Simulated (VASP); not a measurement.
# VASP 6.6.1 run: MgSe

INCAR

```
NELM = 95
LWAVE = .FALSE.
LASPH = .TRUE.
EDIFF = 1E-7
NBANDS = 11
SIGMA = 0.02
LREAL = .FALSE.
ISIF = 2
LCHARG = .FALSE.
IBRION = -1
GGA = PE
ISMEER = 0
NSW = 0
PREC = Accurate
ENCUT = 520
```

KPOINTS

```
KPOINTS created by Atomic Simulation Environment
0
Gamma
8 8 8
0 0 0
```

POSCAR

```
Mg Se
 1.0000000000000000
     0.0000000000000000    3.0032769011000000    3.0032769011000000
     3.0032769011000000    0.0000000000000000    3.0032769011000000
     3.0032769011000000    3.0032769011000000    0.0000000000000000
 Mg  Se
   1   1
Cartesian
  0.0000000000000000  0.0000000000000000  0.0000000000000000
  1.5016384505499998  1.5016384505499998  1.5016384505499998
```

The recommended PBE PAW datasets give the neutral cell 8 valence electrons.

Command

```
mpirun -np 1 vasp_std
```

OSZICAR

```
N       E                     dE             d eps       ncg     rms          rms(c)
DAV:   1     0.259976908678E+02    0.25998E+02   -0.32741E+03   638   0.561E+02
DAV:   2    -0.581835304506E+01   -0.31816E+02   -0.30724E+02   771   0.960E+01
DAV:   3    -0.786462733400E+01   -0.20463E+01   -0.20428E+01   785   0.257E+01
DAV:   4    -0.787884617375E+01   -0.14219E-01   -0.14218E-01   730   0.265E+00
DAV:   5    -0.787896432617E+01   -0.11815E-03   -0.11815E-03   792   0.241E-01    0.296E+00
DAV:   6    -0.754806547424E+01    0.33090E+00   -0.71032E-01   677   0.294E+00    0.178E+00
DAV:   7    -0.751404638850E+01    0.34019E-01   -0.25693E-01   731   0.192E+00    0.101E+00
DAV:   8    -0.751968619216E+01   -0.56398E-02   -0.15231E-02   713   0.638E-01    0.371E-01
DAV:   9    -0.751940590101E+01    0.28029E-03   -0.57852E-04   731   0.114E-01    0.199E-01
DAV:  10    -0.751952129221E+01   -0.11539E-03   -0.60729E-04   719   0.102E-01    0.277E-02
DAV:  11    -0.751953422591E+01   -0.12934E-04   -0.65456E-05   734   0.318E-02    0.303E-02
DAV:  12    -0.751953586371E+01   -0.16378E-05   -0.90455E-06   764   0.127E-02    0.268E-03
DAV:  13    -0.751953592501E+01   -0.61303E-07   -0.17009E-07   765   0.212E-03
   1 F= -.75195359E+01 E0= -.75195382E+01  d E =0.679813E-05
```

From OUTCAR

```
k-points           NKPTS =     29   k-points in BZ     NKDIM =     29   number of bands    NBANDS=     11

   NELECT =       8.0000    total number of electrons

   dimension x,y,z NGX =    32 NGY =   32 NGZ =   32
   dimension x,y,z NGXF=    64 NGYF=   64 NGZF=   64

  energy-cutoff  :      520.00
  volume of cell :       54.18
      direct lattice vectors                 reciprocal lattice vectors
     0.000000000  3.003276901  3.003276901    -0.166484815  0.166484815  0.166484815
     3.003276901  0.000000000  3.003276901     0.166484815 -0.166484815  0.166484815
     3.003276901  3.003276901  0.000000000     0.166484815  0.166484815 -0.166484815

 k-points in reciprocal lattice and weights: KPOINTS created by Atomic Simulation Env
   0.00000000  0.00000000  0.00000000       0.002
   0.12500000  0.00000000  0.00000000       0.016
   0.25000000  0.00000000  0.00000000       0.016
   0.37500000  0.00000000  0.00000000       0.016
   0.50000000  0.00000000  0.00000000       0.008
   0.12500000  0.12500000  0.00000000       0.012
   0.25000000  0.12500000  0.00000000       0.047
   0.37500000  0.12500000  0.00000000       0.047
   ...

 E-fermi :   0.5136

 k-point     1 :       0.0000    0.0000    0.0000
  band No.  band energies     occupation
      1     -11.0123      2.00000
      2       0.4968      1.99999
      3       0.4968      1.99999
      4       0.4968      1.99999
      5       3.0083      0.00000
      6       7.5344      0.00000
      7       7.5344      0.00000
      8       7.5344      0.00000
      9      10.7093      0.00000
     10      10.7093      0.00000
     11      11.9589      0.00000

 k-point     2 :       0.1250    0.0000    0.0000
  band No.  band energies     occupation
      1     -10.9441      2.00000
      2      -0.2567      2.00000
      3       0.4385      2.00000
      4       0.4385      2.00000
      5       3.7377      0.00000
      6       7.3596      0.00000
      7       7.7037      0.00000
      8       7.7037      0.00000
      9      10.1847      0.00000
     10      10.1847      0.00000
     11      12.0547      0.00000

 k-point     3 :       0.2500    0.0000    0.0000
  band No.  band energies     occupation
      1     -10.7699      2.00000
      2      -1.4171      2.00000
      3       0.3078      2.00000
      4       0.3078      2.00000
      5       4.5444      0.00000
      6       7.5375      0.00000
      7       7.7976      0.00000
      8       7.7976      0.00000
      9      10.1538      0.00000
     10      10.1538      0.00000
     11      11.2643      0.00000

 k-point     4 :       0.3750    0.0000    0.0000
  band No.  band energies     occupation
      1     -10.5792      2.00000
      2      -2.2828      2.00000
      3       0.1888      2.00000
      4       0.1888      2.00000
      5       4.6620      0.00000
      6       7.5289      0.00000
      7       7.5289      0.00000
      8       8.2816      0.00000
      9      11.2244      0.00000
     10      11.3524      0.00000
     11      11.3524      0.00000

 k-point     5 :       0.5000    0.0000    0.0000
  band No.  band energies     occupation
      1     -10.4944      2.00000
      2      -2.6022      2.00000
      3       0.1425      2.00000
      4       0.1425      2.00000
      5       4.6218      0.00000
      6       7.3855      0.00000
      7       7.3855      0.00000
      8       8.5588      0.00000
      9      11.8628      0.00000
     10      13.1470      0.00000
     11      13.1470      0.00000

 ...

  Total       -0.1018058     -0.1018058     -0.1018058      0.0000000      0.0000000      0.0000000
  in kB       -3.0106979     -3.0106979     -3.0106979      0.0000000      0.0000000      0.0000000
  external PRESSURE =      -3.0106979 kB  Pullay stress =       0.0000000 kB

 POSITION                                       TOTAL-FORCE (eV/Angst)
 -----------------------------------------------------------------------------------
      0.00000      0.00000      0.00000        -0.000000     -0.000000     -0.000000
      1.50164      1.50164      1.50164         0.000000      0.000000      0.000000
 -----------------------------------------------------------------------------------
    total drift:                               -0.000000     -0.000000     -0.000000

  FREE ENERGIE OF THE ION-ELECTRON SYSTEM (eV)
  ---------------------------------------------------
  free  energy   TOTEN  =        -7.5195359250 eV

  energy  without entropy=       -7.5195427231  energy(sigma->0) =       -7.51953819
```

It converged. Results: gap between bands v and c on the k mesh 2.51 eV; least direct gap on the k mesh 2.51 eV; pressure -0.3 GPa. Band v is the last that the valence electrons fill when counted band by band, and c is the next.

One setting is odd (misspelt tag), but here it hardly changes the result.

On sound settings PBE gives a gap of 2.51 eV on its mesh and a pressure of -0.3 GPa for the intended cell. This run's energy (σ→0) differs from it by 0 meV an atom.

The run took about 12 s on one core of a shared host (Intel Xeon Platinum 8488C) and held 0.18 GiB at most.
